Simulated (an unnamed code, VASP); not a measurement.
**Si60GeH36Cl2O13 (GeCl4 fragment with one ligand changed to OH on HO:Si(100)-2x1): VASP beside the unnamed code**

Wanted: the spread between two codes on one cell, functional and k mesh. The cell is taken from a series of runs on this material, whose earlier steps may have relaxed, scaled, displaced or heated it; both programs get it as it stands.

Method: plane waves, with VASP 6.6.1 beside it; HSE06 with D3(BJ), in the unnamed code.

## Step 1: The starting structure

The cell holds 112 atoms: 60 Si, 36 H, 13 O, 1 Ge and 2 Cl. Cell: a = 15.472 Å, b = 11.604 Å, c = 24.448 Å, α = 90.0°, β = 90.0°, γ = 90.0°. It derives from Si (HO:Si(100)-2x1). As first built, before any earlier steps moved the atoms or strained the cell (in the runner's words): diamond Si(100), 4 x 3 surface cells, five layers, dimers with one OH on each atom, bottom capped by H (lattice constants typed as starting values near PBE's), lower atoms held; the bound fragment with one more ligand replaced by OH, eased by MACE. Vacuum lies along c.

## Step 2: VASP: single point, HSE06 with D3(BJ)

With cell and atoms fixed, the geometry can't cause a difference; cores, projectors, grids and the points listed under the comparison can.

Lines of VASP's logs that name or quote its potential files are left out.

The run reads the wave functions of an earlier VASP run, which isn't shown here.

File INCAR:

```
SYSTEM = Si60GeH36Cl2O13
PREC = Accurate
ENCUT = 520
EDIFF = 1E-06
NELM = 100
ISMEAR = -1
SIGMA = 0.025
LREAL = Auto
ALGO = Normal
LHFCALC = .TRUE.
AEXX = 0.25
GGA = PE
HFSCREEN = 0.208
IVDW = 12
VDW_S6 = 1
VDW_S8 = 2.31
VDW_A1 = 0.383
VDW_A2 = 5.685
LASPH = .TRUE.
NBANDS = 269
PRECFOCK = Fast
LORBIT = 11
LWAVE = .FALSE.
LCHARG = .FALSE.
ISIF = 2
```

File POSCAR:

```
Si60GeH36Cl2O13
1.0
   15.4715000000      0.0000000000      0.0000000000
    0.0000000000     11.6036200000      0.0000000000
    0.0000000000      0.0000000000     24.4476000000
Si H O Ge Cl
60 36 13 1 2
Direct
    0.0000000000      0.0000000000      0.0758600000
    0.1250000000      0.0000000000      0.1317900000
    0.1248100000      0.1666600000      0.1840100000
    0.0039800000      0.1674100000      0.2419000000
    0.0459300000      0.0013400000      0.2903700000
    0.0000000000      0.3333300000      0.0758600000
    0.1250000000      0.3333300000      0.1317900000
    0.1250100000      0.4999900000      0.1840800000
    0.0040900000      0.5006600000      0.2419500000
    0.0459900000      0.3344200000      0.2903100000
    0.0000000000      0.6666700000      0.0758600000
    0.1250000000      0.6666700000      0.1317900000
    0.1250900000      0.8333600000      0.1841400000
    0.0041900000      0.8341700000      0.2419600000
    0.0455100000      0.6678000000      0.2903900000
    0.2500000000      0.0000000000      0.0758600000
    0.3750000000      0.0000000000      0.1317900000
    0.3747900000      0.1666900000      0.1888500000
    0.2458300000      0.1658700000      0.2416600000
    0.2045800000      0.9991800000      0.2904400000
    0.2500000000      0.3333300000      0.0758600000
    0.3750000000      0.3333300000      0.1317900000
    0.3750400000      0.5000000000      0.1890200000
    0.2459500000      0.4991800000      0.2419200000
    0.2043400000      0.3318500000      0.2901500000
    0.2500000000      0.6666700000      0.0758600000
    0.3750000000      0.6666700000      0.1317900000
    0.3740900000      0.8330600000      0.1884800000
    0.2458400000      0.8324400000      0.2422200000
    0.2040300000      0.6650700000      0.2904500000
[... 76 atom lines left out ...]
    0.7385500000      0.3432600000      0.3558900000
    0.7395100000      0.6740400000      0.3556900000
    0.6242700000      0.2008100000      0.4184300000
    0.5260500000      0.2846600000      0.4181200000
    0.5436900000      0.4258600000      0.4741800000
    0.4185900000      0.1845800000      0.4454900000
```

File KPOINTS:

```
Automatic mesh
0
Gamma
1 1 1
0 0 0
```

The projector-augmented-wave data sets are Si, H, O, Ge_d and Cl (PBE family, release 64).

Run with:

```
$ export OMP_NUM_THREADS=3
$ mpirun -np 1 vasp_gam
```

Numbers of over 12 decimals in the logs are rounded to 6 here.

The log of the run:

```text
[banner, memory and clock lines left out]
running    1 mpi-ranks, on    1 nodes
[...]
Offloading initialized ...    1 GPUs detected
[...]
LDA part: xc-table for (Slater+PW92), standard interpolation
 found WAVECAR, reading the header
 POSCAR, INCAR and KPOINTS ok, starting setup
[...]
reading WAVECAR
 the WAVECAR file was read successfully
 initial charge from wavefunction
 entering main loop
       N       E                     dE             d eps       ncg     rms          rms(c)
DAV:   1    -0.649030524237E+03   -0.64903E+03   -0.13053E+01   644   0.890E+00    0.175E+01
DAV:   2    -0.649326425808E+03   -0.29590E+00   -0.23220E+00   644   0.254E+00    0.131E+01
DAV:   3    -0.649268037994E+03    0.58388E-01   -0.88734E-02   812   0.999E-01    0.836E+00
DAV:   4    -0.649262135328E+03    0.59027E-02   -0.18723E-01   660   0.822E-01    0.480E+00
[...]
DAV:  75    -0.649256650492E+03   -0.10703E-05   -0.67695E-09   404   0.195E-04    0.329E-04
DAV:  76    -0.649256651493E+03   -0.10003E-05   -0.63328E-09   412   0.186E-04    0.315E-04
DAV:  77    -0.649256652428E+03   -0.93506E-06   -0.58045E-09   404   0.178E-04
   1 F= -.66720703E+03 E0= -.66720703E+03  d E =-.116750E-11
```

From OUTCAR (step 2):

```text
  FREE ENERGIE OF THE ION-ELECTRON SYSTEM (eV)
  ---------------------------------------------------
  free  energy   TOTEN  =      -667.2070336223 eV

  energy  without entropy=     -667.2070336223  energy(sigma->0) =     -667.20703362
```

## Step 3: unnamed code: single point, HSE06 with D3(BJ)

The unnamed code runs on its default PAW (the set named soft_2) files.

The same cell, functional, mesh and smearing now go to the unnamed code, which takes its cutoff from its data sets.

File input.yaml:

```yaml
crystal:
  lattice:
    - [15.4715, 0.0, 0.0]
    - [0.0, 11.60362, 0.0]
    - [0.0, 0.0, 24.4476]
  atoms:
    - { symbol: Si, position: [0.0, 0.0, 0.07586] }
    - { symbol: Si, position: [0.125, 0.0, 0.13179] }
    - { symbol: Si, position: [0.12481, 0.16666, 0.18401] }
    - { symbol: Si, position: [0.00398, 0.16741, 0.2419] }
    - { symbol: Si, position: [0.04593, 0.00134, 0.29037] }
    - { symbol: Si, position: [0.0, 0.33333, 0.07586] }
    - { symbol: Si, position: [0.125, 0.33333, 0.13179] }
    - { symbol: Si, position: [0.12501, 0.49999, 0.18408] }
    - { symbol: Si, position: [0.00409, 0.50066, 0.24195] }
    - { symbol: Si, position: [0.04599, 0.33442, 0.29031] }
    - { symbol: Si, position: [0.0, 0.66667, 0.07586] }
    - { symbol: Si, position: [0.125, 0.66667, 0.13179] }
    - { symbol: Si, position: [0.12509, 0.83336, 0.18414] }
    - { symbol: Si, position: [0.00419, 0.83417, 0.24196] }
    - { symbol: Si, position: [0.04551, 0.6678, 0.29039] }
    - { symbol: Si, position: [0.25, 0.0, 0.07586] }
    - { symbol: Si, position: [0.375, 0.0, 0.13179] }
    - { symbol: Si, position: [0.37479, 0.16669, 0.18885] }
    - { symbol: Si, position: [0.24583, 0.16587, 0.24166] }
    - { symbol: Si, position: [0.20458, 0.99918, 0.29044] }
    - { symbol: Si, position: [0.25, 0.33333, 0.07586] }
    - { symbol: Si, position: [0.375, 0.33333, 0.13179] }
    - { symbol: Si, position: [0.37504, 0.5, 0.18902] }
    - { symbol: Si, position: [0.24595, 0.49918, 0.24192] }
    - { symbol: Si, position: [0.20434, 0.33185, 0.29015] }
    - { symbol: Si, position: [0.25, 0.66667, 0.07586] }
    - { symbol: Si, position: [0.375, 0.66667, 0.13179] }
    - { symbol: Si, position: [0.37409, 0.83306, 0.18848] }
    - { symbol: Si, position: [0.24584, 0.83244, 0.24222] }
    - { symbol: Si, position: [0.20403, 0.66507, 0.29045] }
[... 76 atom lines left out ...]
    - { symbol: H, position: [0.74544, 0.75242, 0.36932] }
    - { symbol: Ge, position: [0.52605, 0.28466, 0.41812] }
    - { symbol: O, position: [0.62427, 0.20081, 0.41843] }
    - { symbol: H, position: [0.64062, 0.18444, 0.45607] }
    - { symbol: Cl, position: [0.54369, 0.42586, 0.47418] }
    - { symbol: Cl, position: [0.41859, 0.18458, 0.44549] }
kpoints:
  mp_grid: { grid: [1, 1, 1] }
hamiltonian:
  xc: hse06
  dispersion: d3bj
scf:
  occupations: { method: fermi_dirac, width: 0.025 }
output:
  forces: true
```

Run with:

```
$ dft run input.yaml --threads 5 --pin off --max-ram 76800MiB --backend cuda --events-out ev --progress --plain --runs-dir out
```

The log of the run:

```text
Engine: dft, x86_64-unknown-linux-gnu
Pseudopotentials: kind: paw
Pseudopotential: Si, paw, valence charge 4, recommended cutoff 420 eV (normal), Si.paw
Pseudopotential: H, paw, valence charge 1, recommended cutoff 420 eV (normal), H.paw
Pseudopotential: O, paw, valence charge 6, recommended cutoff 420 eV (normal), O.paw
Pseudopotential: Ge, paw, valence charge 14, recommended cutoff 420 eV (normal), Ge.paw
Pseudopotential: Cl, paw, valence charge 7, recommended cutoff 420 eV (normal), Cl.paw
Functional definition: HSE06
  parameter a = 0.25
  parameter omega = 0.11/bohr
  exchange = pbe_x - a*pbe_x_sr(omega) + a*exact_x_sr(omega)
  correlation = pbe_c
device memory: the entry about to start is reckoned to put 5.8 GiB on a device that reports 58.8 GiB free
GPU FFT provider: cuFFT
GPU libraries: cuBLAS 13.8.2, cuFFT 12.4.0, cuSOLVER 12.3.4
Crystal: 112 atoms, lattice volume = 4388.965 Å³
Basis set: ecut = 420 eV, 85825 PW (Γ), exchange–correlation on 216×160×360 points (8 copies of the dense FFT grid, shifted against one another)
Bands: 303, of which v1, the nominal top of the filled ones, is band 191 counted from 1 (190 counted from 0)
Symmetry: 1 space group operations
Space group: P1 (ITA 1), of the structure as read, at distance tolerance 1.6e-4 Å
k-points: 1
Non-local potential: Si, projectors of the file, l = 0: 2, l = 1: 2, l = 2: 2
Non-local potential: H, projectors of the file, l = 0: 2, l = 1: 1
Non-local potential: O, projectors of the file, l = 0: 2, l = 1: 2, l = 2: 1
Non-local potential: Ge, projectors of the file, l = 0: 2, l = 1: 2, l = 2: 3, l = 3: 1
Non-local potential: Cl, projectors of the file, l = 0: 2, l = 1: 2, l = 2: 2
PAW form: soft (Blöchl's): semilocal exchange-correlation on the pseudo side does not see the compensation charge
PAW frozen core: Si, regenerated for the run's functional, and the local potential with it (the file was generated under x = pbe(κ = 0.804, μ = 0.219515), c = pbe(β = 0.066725))
PAW frozen core: O, regenerated for the run's functional, and the local potential with it (the file was generated under x = pbe(κ = 0.804, μ = 0.219515), c = pbe(β = 0.066725))
PAW frozen core: Ge, regenerated for the run's functional, and the local potential with it (the file was generated under x = pbe(κ = 0.804, μ = 0.219515), c = pbe(β = 0.066725))
PAW frozen core: Cl, regenerated for the run's functional, and the local potential with it (the file was generated under x = pbe(κ = 0.804, μ = 0.219515), c = pbe(β = 0.066725))
PAW one-centre angular grid: Si, 110 points (default); XC on 64 Gauss nodes
PAW one-centre angular grid: H, 110 points (default); XC on 64 Gauss nodes
PAW one-centre angular grid: O, 110 points (default); XC on 96 Gauss nodes
PAW one-centre angular grid: Ge, 590 points (default); XC on 64 Gauss nodes
PAW one-centre angular grid: Cl, 110 points (default); XC on 64 Gauss nodes
Initial density: superposition of atomic densities (neutral atoms: chi_scale 0, normalization atom), corrected by the library's trained network
Initial wavefunctions: pseudopotential atomic-orbital guess
GPU buffer pool allocated for 1555200 grid points (all kernels)
GPU transforms: local potential and band sums: pruned to the plane-wave sphere, on 108×80×162
Functional: x = pbe(κ = 0.804, μ = 0.219515), c = pbe(β = 0.066725), warm-up for x = pbe(κ = 0.804, μ = 0.219515) + 0.25 (exact − pbe) at short range (hse, ω = 0.207870 Å⁻¹), c = pbe(β = 0.066725); HSE06 as pw.x's `hse` composes it (authors' and Libxc's form: `xc: wpbeh`)
SCF iter   1: F=—  HF=-52564.637813 eV  |F-HF|=—  |Δ(HF+E_count)|=         —  Δρ=2.16e-3  dr2=7.25e-1  ethr=1.77e-3  ⟨swp⟩=18.0  Hψ=2059  notcnv=0
preconditioner: auto → none  [insulator: Δε(μ)=1.080 eV  Ē_g=8.890 eV  σ=0.025 eV  W_gap=1.00  n_scr=448 (ndim 8)  ℏωp=10.4 eV  f_vac=0.566  D(μ)=0.00/eV (n_scr^D=0)]
SCF iter   2: F=—  HF=-52564.972548 eV  |F-HF|=—  |Δ(HF+E_count)|=   3.35e-1  Δρ=2.11e-3  dr2=2.69e0  ethr=1.90e-4  ⟨swp⟩=14.0  Hψ=1164  notcnv=0  defer=9  recentre
SCF iter   3: F=—  HF=-52564.591944 eV  |F-HF|=—  |Δ(HF+E_count)|=   3.81e-1  Δρ=1.23e-3  dr2=1.50e-1  ethr=1.90e-4  ⟨swp⟩=13.0  Hψ=998  notcnv=0  defer=11
SCF iter   4: F=—  HF=-52564.597660 eV  |F-HF|=—  |Δ(HF+E_count)|=   5.72e-3  Δρ=5.54e-4  dr2=2.41e-2  ethr=3.92e-5  ⟨swp⟩=12.0  Hψ=1003  notcnv=0  defer=1
iter 5 solved again at ethr=5.82e-7 eV; its pass at ethr=6.32e-6 eV (dr2=2.22e-3 eV) is discarded
SCF iter   5: F=—  HF=-52564.596069 eV  |F-HF|=—  |Δ(HF+E_count)|=   1.59e-3  Δρ=1.96e-4  dr2=2.25e-3  ethr=5.82e-7  ⟨swp⟩=6.0  Hψ=1306  notcnv=0  defer=1
SCF iter   6: F=—  HF=-52564.596086 eV  |F-HF|=—  |Δ(HF+E_count)|=   1.73e-5  Δρ=1.05e-4  dr2=6.24e-4  ethr=5.82e-7  ⟨swp⟩=7.0  Hψ=578  notcnv=0  defer=2
[...]
--- Per-component energies (eV) ---
  E_band       = -3451.906096
  E_kinetic    = 5669.537205
  E_local      = -118598.864822  (includes V_loc(G=0)·N_el)
  E_nonlocal   = 2665.342282
  E_hartree    = 56496.994111
  E_xc         = -3955.833206
  E_vxc        = -3834.272596  (∫ρ·V_xc dr)
  E_exx        = -742.101667  (= α·E_x^exact, valence–valence)
  E_paw        = -36395.024196  (= ΣΔE_a)
  E_vpaw       = -863.404217  (= ΣTr[D̂ρ^β])
  E_aug_tail   = -0.011761  (compensation charges beyond the density's cutoff)
  E_ewald      = 42287.983576
  E_disp       = -17.951969  (pairwise vdW)
  E_core_change = -4.481232  (= ΣΔE_core)
  E_smearing   = -0.000000  (= −TS)
  E_closure    = -0.000000  (closes the sum)
  Σ components = -52594.411679   (vs F -52594.411679, Δ=7.28e-12)
--- Forces (eV/Å), atoms counted from 1 ---
  atom   1  Si     0.10426109     0.00310295     0.47712630
  atom   2  Si     0.00200291    -0.01033176    -0.81580649
  atom   3  Si     0.00121379    -0.00049448    -0.00337739
  atom   4  Si     0.08587179    -0.00632331    -0.01438452
  atom   5  Si    -0.13570795     0.03839988     0.38771310
  atom   6  Si     0.11775386    -0.00251358     0.48086565
  atom   7  Si    -0.00416676     0.00623557    -0.81630300
  atom   8  Si    -0.00092852     0.00091630    -0.00015205
  atom   9  Si     0.08600738    -0.00582809    -0.01589206
  atom  10  Si    -0.14274699     0.03684646     0.39582154
  atom  11  Si     0.10603894    -0.01330441     0.47998331
  atom  12  Si     0.00677409     0.00439250    -0.80431619
  atom  13  Si    -0.00016004     0.00008269    -0.00009003
  atom  14  Si     0.08268215    -0.00573561    -0.01691027
  atom  15  Si    -0.14475031     0.03485686     0.39637583
  atom  16  Si    -0.11073787     0.01585929     0.47537860
  atom  17  Si    -0.01893162     0.00864363     0.17951700
  atom  18  Si    -0.00102064     0.00068629     0.00447272
  atom  19  Si    -0.08333641     0.00503662    -0.01121378
  atom  20  Si     0.14137698    -0.03334307     0.38188208
  atom  21  Si    -0.11620582     0.00491956     0.47795495
  atom  22  Si     0.00845379     0.01580191     0.21544624
  atom  23  Si     0.00052544    -0.00020099     0.00394649
  atom  24  Si    -0.08375463     0.00433035    -0.01511620
[...]
atom 105  H      0.26422823     0.39155618    -0.36712647
  atom 106  O     -0.11603645     0.52131194    -0.31720989
  atom 107  H     -0.04912209    -0.53845434    -0.18099875
  atom 108  Ge     0.15338490     0.01997312    -0.27286766
  atom 109  O     -0.46942286     0.28936987     0.51877179
  atom 110  H     -0.12667649     0.08867680    -0.51957309
  atom 111  Cl    -0.05198330    -0.34339381    -0.28210073
  atom 112  Cl     0.38161184     0.25696111    -0.15310282
  max |Σ_I F_I| component: 9.84e-4 eV/Å
--- Band table (eV) ---
  k-point 0: bands = [... 187 lower, -2.2171, -2.2077, -2.1398, -1.8694, -0.0393]
  guard bands above this table: 111 of the run's 303 bands. The solve was not asked for them (output.publish_guard_bands: true or output.eigenvalues: true publishes all)
```

The job ended after 19 s (1 × NVIDIA H100 80GB HBM3 with 5 threads of AMD EPYC 7R13 (Zen 3), shared host; peak memory 3 GiB).

## Step 4: Comparison

Known differences besides the potentials themselves: exact exchange at q = 0 is treated differently, which shows on coarse meshes; VASP keeps PBE cores, the unnamed code makes them for the functional; the cutoff is 420 eV in the unnamed code and 520 eV in VASP (PREC = Accurate, projectors in real space); VASP takes a coarser grid for exact exchange (PRECFOCK = Fast). Total energies have different zeros and are not compared.

The two programs side by side:

```csv
quantity,unnamed code,VASP,difference
gap on the k mesh (eV),1.830,1.844,-0.014
```

Forces on 10 of the 112 atoms, those with the largest forces and the largest differences (eV/Å; atoms numbered as in POSCAR):

```csv
atom,"unnamed code x, y, z","VASP x, y, z"
Si2,"0.002, -0.010, -0.816","0.002, -0.010, -0.816"
Si7,"-0.004, 0.006, -0.816","-0.004, 0.006, -0.816"
Si12,"0.007, 0.004, -0.804","0.007, 0.004, -0.804"
Si32,"0.002, 0.109, -0.861","0.003, 0.108, -0.861"
Si42,"0.026, -0.089, -0.891","0.026, -0.088, -0.891"
H85,"0.029, 0.490, -0.265","0.000, 0.379, -0.162"
H86,"0.055, 0.493, -0.257","0.020, 0.383, -0.155"
H96,"-0.127, 0.089, -0.520","-0.069, 0.044, -0.384"
O106,"-0.489, 0.430, -0.160","-0.426, 0.362, -0.239"
O109,"-0.469, 0.289, 0.519","-0.527, 0.340, 0.402"
```

The forces differ by 39 meV/Å r.m.s., which is 14.4 % of the r.m.s. force of 0.272 eV/Å (both taken over all components). A gap on the mesh is an upper bound, since the band edges may lie between its points. Where the cell holds vacuum, a pressure given here is an average over it and none of the material.

## Step 5: Outcome

| Item | Value |
| --- | --- |
| r.m.s. force difference (single point, HSE06 with D3(BJ)) | 14 % of the r.m.s. force |

In words: The r.m.s. force difference is 14 % of the r.m.s. force (single point, HSE06 with D3(BJ)), beyond the 3 % picked in this series as the mark of a large difference. What causes the difference of the single point, HSE06 with D3(BJ) pair stays open here. Such differences can come from data sets, numerical settings and the points named under the comparisons, not from the functional's error against experiment.

[Lines on the potential files, build, host, timing and source positions are cut from VASP's logs without a mark.]

[Logs are printed without paths, hosts, clocks, repeated set-up lines and the standing remarks that a program may print on its own settings, such as how far it seeks lower states.]

[Hosts, paths, dates, database ids (printed as entryN), source tags and the programs' standing remarks are cut or masked in the printed files.]

[VASP runs that did not converge can be left out without a line of their own.]
